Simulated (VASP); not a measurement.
# ThS (Fm-3m) in VASP: a series of runs

Runs on ThS. Level: PBEsol. Tasks: single point.

Program: VASP 6.6.1. These are calculated values, not measurements. Logs are shortened: lines on timing, memory, paths and dates and some standing lists are left out, and cuts for length are marked.

## 1. The cell of the first run

Symmetry: Fm-3m, No. 225, cubic system. The conventional cell has a = 5.654 Å, b = 5.654 Å, c = 5.654 Å, α = 90.00°, β = 90.00°, γ = 90.00°. Th (site symmetry m-3m) has 6 S at 2.83 Å within 3.7 Å. Within 3.7 Å of S (site symmetry m-3m) lie 6 Th at 2.83 Å.

## 2. Single point, PBEsol (22.59 Å³/atom)

Contents of INCAR:

```
SYSTEM = ThS
PREC = Accurate
ENCUT = 500
EDIFF = 1E-6
ISMEAR = 0
SIGMA = 0.05
LREAL = .False.
LASPH = .True.
NELM = 200
ALGO = Normal
ISIF = 2
LWAVE = .False.
LCHARG = .False.
GGA = PS
NBANDS = 16
GGA_COMPAT = .False.
LMAXMIX = 6
```

Contents of KPOINTS:

```
regular mesh
0
Gamma
  12 12 12
  0 0 0
```

Contents of POSCAR:

```
ThS
1.0
    0.0000000000      2.8268190000      2.8268190000
    2.8268190000      0.0000000000      2.8268190000
    2.8268190000      2.8268190000      0.0000000000
Th S
1 1
Direct
    0.5000000000      0.5000000000      0.5000000000
    0.0000000000      0.0000000000      0.0000000000
```

Potentials or basis: VASP PAW PBE potentials, release 64 (Th, S).

The run is started by

```console
cat potpaw_PBE.64/Th/POTCAR potpaw_PBE.64/S/POTCAR > POTCAR
mpirun -np 1 vasp_std > vasp.out
```

OUTCAR:

```text
SYSTEM = ThS
   PREC = Accurate
   ENCUT = 500
   EDIFF = 1E-6
   ISMEAR = 0
   LREAL = .False.
   LASPH = .True.
   NELM = 200
   ISIF = 2
   GGA = PS

 ion  position               nearest neighbor table
   1  0.500  0.500  0.500-   2 2.83   2 2.83   2 2.83   2 2.83   2 2.83   2 2.83
   2  0.000  0.000  0.000-   1 2.83   1 2.83   1 2.83   1 2.83   1 2.83   1 2.83

  LATTYP: Found a face centered cubic cell.
 ALAT       =     5.6536380000

  Lattice vectors:

 A1 = (   0.0000000000,   2.8268190000,   2.8268190000)
 A2 = (   2.8268190000,   0.0000000000,   2.8268190000)
 A3 = (   2.8268190000,   2.8268190000,   0.0000000000)

Analysis of symmetry for initial positions (statically):
=====================================================================
 Subroutine PRICEL returns:
 Original cell was already a primitive cell.

 Routine SETGRP: Setting up the symmetry group for a
 face centered cubic supercell.

 Subroutine GETGRP returns: Found 48 space group operations
 (whereof 48 operations were pure point group operations)
 out of a pool of 48 trial point group operations.

The static configuration has the point symmetry O_h .

Analysis of symmetry for dynamics (positions and initial velocities):
=====================================================================
 Subroutine PRICEL returns:
 Original cell was already a primitive cell.

 Routine SETGRP: Setting up the symmetry group for a
 face centered cubic supercell.

 Subroutine GETGRP returns: Found 48 space group operations
 (whereof 48 operations were pure point group operations)
 out of a pool of 48 trial point group operations.

The dynamic configuration has the point symmetry O_h .

 Subroutine INISYM returns: Found 48 space group operations
 (whereof 48 operations are pure point group operations),
 and found     1 'primitive' translations

----------------------------------------------------------------------------------------

                                     Primitive cell

  volume of cell :      45.1777

  direct lattice vectors                    reciprocal lattice vectors
     0.000000000  2.826819000  2.826819000    -0.176877260  0.176877260  0.176877260
     2.826819000  0.000000000  2.826819000     0.176877260 -0.176877260  0.176877260
     2.826819000  2.826819000  0.000000000     0.176877260  0.176877260 -0.176877260

  length of vectors
     3.997725768  3.997725768  3.997725768     0.306360401  0.306360401  0.306360401

  position of ions in fractional coordinates (direct lattice)
     0.500000000  0.500000000  0.500000000
     0.000000000  0.000000000  0.000000000

  ion indices of the primitive-cell ions
   primitive index   ion index
                 1           1
                 2           2

----------------------------------------------------------------------------------------

 KPOINTS: regular mesh

Automatic generation of k-mesh.
 Grid dimensions read from file:
 generate k-points for:   12   12   12

 Generating k-lattice:

  Cartesian coordinates                     Fractional coordinates (reciprocal lattice)
    -0.014739772  0.014739772  0.014739772     0.083333333  0.000000000  0.000000000
     0.014739772 -0.014739772  0.014739772     0.000000000  0.083333333  0.000000000
     0.014739772  0.014739772 -0.014739772     0.000000000  0.000000000  0.083333333

  Length of vectors
     0.025530033  0.025530033  0.025530033

  Shift w.r.t. Gamma in fractional coordinates (k-lattice)
     0.000000000  0.000000000  0.000000000

 Subroutine IBZKPT returns following result:
 ===========================================

 Found     72 irreducible k-points:

 Following reciprocal coordinates:
            Coordinates               Weight
  0.000000  0.000000  0.000000      1.000000
  0.083333  0.000000  0.000000      8.000000
  0.166667  0.000000  0.000000      8.000000
  0.250000  0.000000  0.000000      8.000000
  0.333333  0.000000  0.000000      8.000000
  0.416667  0.000000  0.000000      8.000000
[... 16 lines left out ...]
  0.500000  0.166667  0.000000     24.000000
 -0.416667  0.166667  0.000000     24.000000
 [... further k-points ...]
   k-points           NKPTS =     72   k-points in BZ     NKDIM =     72   number of bands    NBANDS=     16
   number of dos      NEDOS =    301   number of ions     NIONS =      2
   total plane-waves  NPLWV =  27000
   dimension x,y,z NGX =    30 NGY =   30 NGZ =   30
   dimension x,y,z NGXF=    60 NGYF=   60 NGZF=   60
   ions per type =               1   1
   NGX,Y,Z   is equivalent  to a cutoff of  12.48, 12.48, 12.48 a.u.
   NGXF,Y,Z  is equivalent  to a cutoff of  24.95, 24.95, 24.95 a.u.
 SYSTEM =  ThS
   PREC   = accura    normal or accurate (medium, high low for compatibility)
   ISTART =      0    job   : 0-new  1-cont  2-samecut
   ICHARG =      2    charge: 1-file 2-atom 10-const
   ISPIN  =      1    spin polarized calculation?
   LNONCOLLINEAR =      F non collinear calculations
   LSORBIT =      F    spin-orbit coupling
   LASPH  =      T    aspherical Exc in radial PAW
   ENCUT  =  500.0 eV  36.75 Ry    6.06 a.u.   7.29  7.29  7.29*2*pi/ulx,y,z
   NELM   =    200;   NELMIN=  2; NELMDL= -5     # of ELM steps
   EDIFF  = 0.1E-05   stopping-criterion for ELM
   LREAL  =      F    real-space projection
   EDIFFG = 0.1E-04   stopping-criterion for IOM
   NSW    =      0    number of steps for IOM
   IBRION =     -1    ionic relax: 0-MD 1-quasi-New 2-CG
   NFREE  =      0    steps in history (QN), initial steepest desc. (CG)
   ISIF   =      2    stress and relaxation
   ISYM   =      2    0-nonsym 1-usesym 2-fastsym
   POTIM  = 0.5000    time-step for ionic-motion
   TEBEG  =    0.0;   TEEND  =   0.0 temperature during run
   PSTRESS=    0.0 pullay stress
   NELECT =      18.0000    total number of electrons
   NUPDOWN=      -1.0000    fix difference up-down
   EMIN   =  10.00;   EMAX   =-10.00  energy-range for DOS
   EFERMI =   0.00;   METHOD = LEGACY
   ISMEAR =     0;   SIGMA  =   0.05  broadening in eV -4-tet -1-fermi 0-gaus
   EFERMI_NEDOS =   21; number of points for ismear=-14 and -15
   IALGO  =     38    algorithm
   IMIX   =      4    mixing-type and parameters
     AMIX     =   0.40;   BMIX     =  1.00
     AMIX_MAG =   1.60;   BMIX_MAG =  1.00
  volume/ion in A,a.u.               =      22.59       152.44
  Fermi-wavevector in a.u.,A,eV,Ry     =   1.204641  2.276442 19.744232  1.451160
  Thomas-Fermi vector in A             =   2.340360
   LORBIT       =      0    0 simple, 1 ext, 2 COOP (PROOUT), +10 PAW based schemes
   GGA     = PS    functional components
   LHFCALC =     F    Hartree Fock is set to
   AEXX    =    0.0000 exact exchange contribution
   IVDW    =     0    specifies the selected vdW correction
   LEPSILON=     F    determine dielectric tensor
   LRPA    =     F    only Hartree local field effects (RPA)
 non-spin polarized calculation
 Gauss-broadening in eV      SIGMA  =   0.05
  energy-cutoff  :      500.00
  volume of cell :       45.18
 maximum number of plane-waves:      1174
 NGX is ok and might be reduce to    30
   NGX = 15   NGY = 15   NGZ = 15

 number of electron      18.0000000 magnetization

 Free energy of the ion-electron system (eV)
  ---------------------------------------------------
  ext. energy  EPLUGINS =         0.00000000
  ---------------------------------------------------
  free energy    TOTEN  =       -16.39248664 eV

  energy without entropy =      -16.39051094  energy(sigma->0) =      -16.39149879

 E-fermi :   8.9875     XC(G=0): -11.2286

 val. band max:        8.9835871343   @ k =   0.1667   0.0833   0.0000
 cond. band min:       9.0259680344   @ k =  -0.1667   0.1667   0.0000
 fundamental gap:      0.0423809000
 Fermi energy:         8.9875123336

 k-point     1 :       0.0000    0.0000    0.0000
  band No.  band energies     occupation
      1     -30.7843      2.00000
      2      -8.4862      2.00000
      3      -8.4862      2.00000
      4      -8.4862      2.00000
      5      -5.8503      2.00000
      6       4.9245      2.00000
[... 8 lines left out ...]
     15       9.9018      0.00000
     16      11.8246      0.00000

 k-point     2 :       0.0833    0.0000    0.0000
  band No.  band energies     occupation
      1     -30.7796      2.00000
      2      -8.6873      2.00000
      3      -8.4924      2.00000
      4      -8.4924      2.00000
      5      -5.6188      2.00000
      6       4.6356      2.00000
[... 8 lines left out ...]
     15      10.2751      0.00000
     16      11.8300      0.00000

 k-point     3 :       0.1667    0.0000    0.0000
  band No.  band energies     occupation
      1     -30.7669      2.00000
      2      -9.1254      2.00000
      3      -8.5095      2.00000
      4      -8.5095      2.00000
      5      -5.0945      2.00000
      6       3.9728      2.00000
[... 8 lines left out ...]
     15      11.2081      0.00000
     16      11.8370      0.00000

 k-point     4 :       0.2500    0.0000    0.0000
  band No.  band energies     occupation
      1     -30.7494      2.00000
      2      -9.5876      2.00000
      3      -8.5325      2.00000
      4      -8.5325      2.00000
      5      -4.5050      2.00000
      6       3.2293      2.00000
[... 8 lines left out ...]
     15      11.8492      0.00000
     16      12.0399      0.00000

 k-point     5 :       0.3333    0.0000    0.0000
  band No.  band energies     occupation
      1     -30.7318      2.00000
      2      -9.9665      2.00000
      3      -8.5552      2.00000
      4      -8.5552      2.00000
      5      -3.9835      2.00000
      6       2.5794      2.00000
[... 8 lines left out ...]
     15      11.8616      0.00000
     16      12.1836      0.00000

 k-point     6 :       0.4167    0.0000    0.0000
  band No.  band energies     occupation
      1     -30.7189      2.00000
      2     -10.2105      2.00000
      3      -8.5717      2.00000
      4      -8.5717      2.00000
      5      -3.6209      2.00000
      6       2.1331      2.00000
[... 8 lines left out ...]
     15      11.8708      0.00000
     16      12.0946      0.00000

 k-point     7 :       0.5000    0.0000    0.0000
  band No.  band energies     occupation
      1     -30.7142      2.00000
      2     -10.2945      2.00000
      3      -8.5777      2.00000
      4      -8.5777      2.00000
      5      -3.4895      2.00000
      6       1.9726      2.00000
[... 8 lines left out ...]
     15      11.8080      0.00000
     16      11.8741      0.00000

 k-point     8 :       0.0833    0.0833    0.0000
  band No.  band energies     occupation
      1     -30.7781      2.00000
      2      -8.7000      2.00000
      3      -8.5173      2.00000
      4      -8.5173      2.00000
      5      -5.5580      2.00000
      6       4.2835      2.00000
[... 8 lines left out ...]
     15      10.6469      0.00000
     16      11.8189      0.00000

 k-point     9 :       0.1667    0.0833    0.0000
  band No.  band energies     occupation
      1     -30.7681      2.00000
      2      -9.0212      2.00000
      3      -8.5504      2.00000
      4      -8.5278      2.00000
      5      -5.1757      2.00000
      6       3.7427      2.00000
[... 8 lines left out ...]
     15      11.3589      0.00000
     16      11.8148      0.00000
[... 172 lines left out ...]
 k-point    19 :       0.1667    0.1667    0.0000
  band No.  band energies     occupation
      1     -30.7612      2.00000
      2      -9.0940      2.00000
      3      -8.6016      2.00000
      4      -8.6016      2.00000
      5      -5.0406      2.00000
      6       3.3500      2.00000
[... 8 lines left out ...]
     15      11.7830      0.00000
     16      11.7968      0.00000

 k-point    20 :       0.2500    0.1667    0.0000
  band No.  band energies     occupation
      1     -30.7481      2.00000
      2      -9.3600      2.00000
      3      -8.6493      2.00000
      4      -8.6340      2.00000
      5      -4.7775      2.00000
      6       3.0767      2.00000
[... 8 lines left out ...]
     15      11.7730      0.00000
     16      12.1237      0.00000

 k-point    21 :       0.3333    0.1667    0.0000
  band No.  band energies     occupation
      1     -30.7322      2.00000
      2      -9.6712      2.00000
      3      -8.6810      2.00000
      4      -8.6701      2.00000
      5      -4.4833      2.00000
      6       2.9347      2.00000
[... 8 lines left out ...]
     15      11.7389      0.00000
     16      12.1975      0.00000

 k-point    22 :       0.4167    0.1667    0.0000
  band No.  band energies     occupation
      1     -30.7178      2.00000
      2      -9.9256      2.00000
      3      -8.7288      2.00000
      4      -8.6889      2.00000
      5      -4.2191      2.00000
      6       2.8405      2.00000
[... 8 lines left out ...]
     15      11.7085      0.00000
     16      12.2995      0.00000

 k-point    23 :       0.5000    0.1667    0.0000
  band No.  band energies     occupation
      1     -30.7088      2.00000
      2     -10.0754      2.00000
      3      -8.7959      2.00000
      4      -8.6709      2.00000
      5      -4.0214      2.00000
      6       2.6734      2.00000
[... 8 lines left out ...]
     15      11.6905      0.00000
     16      12.2724      0.00000

 k-point    24 :      -0.4167    0.1667    0.0000
  band No.  band energies     occupation
      1     -30.7076      2.00000
      2     -10.1017      2.00000
      3      -8.8482      2.00000
      4      -8.6315      2.00000
      5      -3.9226      2.00000
      6       2.4979      2.00000
[... 8 lines left out ...]
     15      11.6865      0.00000
     16      12.1964      0.00000

 [... further k-points ...]
[... 5 lines left out ...]
  --------------------------------------------------------------------------------------
  -------------------------------------------------------------------------------------
  Total        0.0420696      0.0420696      0.0420696     -0.0000000      0.0000000     -0.0000000
  in kB        1.4919512      1.4919512      1.4919512     -0.0000000      0.0000000     -0.0000000
  external PRESSURE =       1.4919512 kB  Pullay stress =       0.0000000 kB

 VOLUME and BASIS-vectors are now :
 -----------------------------------------------------------------------------
  energy-cutoff  :      500.00
  volume of cell :       45.18
      direct lattice vectors                 reciprocal lattice vectors
     0.000000000  2.826819000  2.826819000    -0.176877260  0.176877260  0.176877260
     2.826819000  0.000000000  2.826819000     0.176877260 -0.176877260  0.176877260
     2.826819000  2.826819000  0.000000000     0.176877260  0.176877260 -0.176877260

 POSITION                                       TOTAL-FORCE (eV/Angst)
 -----------------------------------------------------------------------------------
      2.82682      2.82682      2.82682         0.000000      0.000000     -0.000000
      0.00000      0.00000      0.00000        -0.000000     -0.000000      0.000000
 -----------------------------------------------------------------------------------
    total drift:                               -0.000000     -0.000000      0.000000

  FREE ENERGIE OF THE ION-ELECTRON SYSTEM (eV)
  ---------------------------------------------------
  free  energy   TOTEN  =       -16.3924866380 eV

  energy  without entropy=      -16.3905109416  energy(sigma->0) =      -16.39149879
```

It took 1.7 min on 1 thread of Intel Xeon 8259CL, shared host; peak memory 0.22 GiB.

Results:

* Free energy: -16.3925 eV
* Pressure: 0.1 GPa
* Band gap on the k mesh: zero (bands 9 and 10 overlap by 1.13 eV)

Levels at points of the mesh, in eV from the Fermi level:
```csv
k point,band 6,band 7,band 8,band 9,band 10,band 11,band 12,band 13
"(0.00, 0.00, 0.00)",-4.06,-4.06,-4.06,-0.53,-0.53,-0.53,0.73,0.73
"(0.50, 0.00, 0.00)",-7.01,-5.69,-5.69,0.61,1.28,1.28,2.26,2.26
"(0.50, 0.50, 0.00)",-3.78,-3.78,-3.66,-2.96,1.78,1.82,2.16,2.16
```

Caveat: the PAW data sets were made with another functional, which shifts forces and pressure a little; spin-orbit coupling is left out, which moves the levels of the heavy elements.

## 3. Single point, PBEsol (22.68 Å³/atom)

This run uses another cell than the first one, of 22.68 Å³/atom.

Contents of INCAR:

```
PREC = Accurate ; ENCUT = 500
EDIFF = 1E-6 ; ISMEAR = 0
SIGMA = 0.05 ; LREAL = F
LASPH = T ; NELM = 200
ALGO = Normal ; ISIF = 2
LWAVE = F ; LCHARG = F
GGA = PS ; NBANDS = 16
GGA_COMPAT = F ; LMAXMIX = 6
```

Contents of KPOINTS:

```
regular mesh
0
Gamma
  12 12 12
```

Contents of POSCAR:

```
ThS
1.0
    0.0000000000      2.8306956348      2.8306956348
    2.8306956348      0.0000000000      2.8306956348
    2.8306956348      2.8306956348      0.0000000000
Th S
1 1
Direct
    0.5000000000      0.5000000000      0.5000000000
    0.0000000000      0.0000000000      0.0000000000
```

Potentials or basis: VASP PAW PBE potentials, release 64 (Th, S).

The run is started by

```console
cat potpaw_PBE.64/Th/POTCAR potpaw_PBE.64/S/POTCAR > POTCAR
mpirun -np 1 vasp_std > vasp.out
```

OUTCAR:

```text
PREC = Accurate
   ENCUT = 500
   EDIFF = 1E-6
   ISMEAR = 0
   LREAL = F
   LASPH = T
   NELM = 200
   ISIF = 2
   GGA = PS

 ion  position               nearest neighbor table
   1  0.500  0.500  0.500-   2 2.83   2 2.83   2 2.83   2 2.83   2 2.83   2 2.83
   2  0.000  0.000  0.000-   1 2.83   1 2.83   1 2.83   1 2.83   1 2.83   1 2.83

  LATTYP: Found a face centered cubic cell.
 ALAT       =     5.6613912696

  Lattice vectors:

 A1 = (   0.0000000000,   2.8306956348,   2.8306956348)
 A2 = (   2.8306956348,   0.0000000000,   2.8306956348)
[... 626 lines left out ...]
      4      -8.6841      2.00000
      5      -3.9737      2.00000
      6       2.4681      2.00000
[... 8 lines left out ...]
     15      11.6279      0.00000
     16      12.1351      0.00000

 [... further k-points ...]
[... 5 lines left out ...]
  --------------------------------------------------------------------------------------
  -------------------------------------------------------------------------------------
  Total       -0.1098426     -0.1098426     -0.1098426      0.0000000     -0.0000000      0.0000000
  in kB       -3.8794640     -3.8794640     -3.8794640      0.0000000     -0.0000000      0.0000000
  external PRESSURE =      -3.8794640 kB  Pullay stress =       0.0000000 kB

 VOLUME and BASIS-vectors are now :
 -----------------------------------------------------------------------------
  energy-cutoff  :      500.00
  volume of cell :       45.36
      direct lattice vectors                 reciprocal lattice vectors
     0.000000000  2.830695635  2.830695635    -0.176635027  0.176635027  0.176635027
     2.830695635  0.000000000  2.830695635     0.176635027 -0.176635027  0.176635027
     2.830695635  2.830695635  0.000000000     0.176635027  0.176635027 -0.176635027

 POSITION                                       TOTAL-FORCE (eV/Angst)
 -----------------------------------------------------------------------------------
      2.83070      2.83070      2.83070        -0.000000      0.000000      0.000000
      0.00000      0.00000      0.00000         0.000000      0.000000      0.000000
 -----------------------------------------------------------------------------------
    total drift:                               -0.000000     -0.000000      0.000000

  FREE ENERGIE OF THE ION-ELECTRON SYSTEM (eV)
  ---------------------------------------------------
  free  energy   TOTEN  =       -16.3923729511 eV

  energy  without entropy=      -16.3904030784  energy(sigma->0) =      -16.39138801
```

Wall time 1.7 min (1 thread of Intel Xeon 8259CL, shared host); peak memory 0.22 GiB.

What came out:

```
Free energy            : -16.3924 eV
Pressure               : -0.4 GPa
Band gap on the k mesh : zero (bands 9 and 10 overlap by 1.12 eV)
```

Caveat: the PAW data sets were made with another functional, which shifts forces and pressure a little; spin-orbit coupling is left out, which moves the levels of the heavy elements.

(Continued in part 2 of 2.)

The gap in the log of VASP goes by the Fermi energy; the results here count the filled bands.